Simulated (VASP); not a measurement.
Here is the system:

```
Re
1.0
    1.37970    -2.38971     0.00000
    1.37970     2.38971     0.00000
    0.00000     0.00000     4.47091
Re
2
Direct
  0.33333   0.66667   0.25000
  0.66667   0.33333   0.75000
```

The numbers are results of PBE GGA, VASP's PBE PAW potentials (set 64) (plane waves; VASP), not measurements. Run with 500 eV cut-off, 15×15×8 Γ-centred mesh, first-order Methfessel-Paxton smearing of 0.10 eV, potentials Re.

Problem. The ions, cell shape and volume at an external pressure of 10.0 GPa are relaxed. Predict the relaxed structure.

Solution. 
```
Re
1.0
    1.37407    -2.37995     0.00000
    1.37407     2.37995     0.00000
    0.00000     0.00000     4.45276
Re
2
Direct
  0.33333   0.66667   0.25000
  0.66667   0.33333   0.75000
```
Space group P6_3/mmc (194), at a tolerance of 0.03 Å.

Problem. How do energy and volume change from the first to the last step?

Solution. The energy (σ→0) changes by +8.2 meV/atom and the volume by -1.2 %, in 3 ionic steps.

```tsv
step	E(σ→0) (eV)	max force (eV/Å)	pressure (GPa)	volume (Å³)
1	-24.8474	0.000	4.88	29.48
2	-24.6041	0.000	36.72	27.52
3	-24.8309	0.000	9.89	29.12
```

The crystal is elemental Re in the hcp structure. This run relaxes it under an external pressure of 10 GPa. Symmetry was kept, so distortions that lower it aren't found.
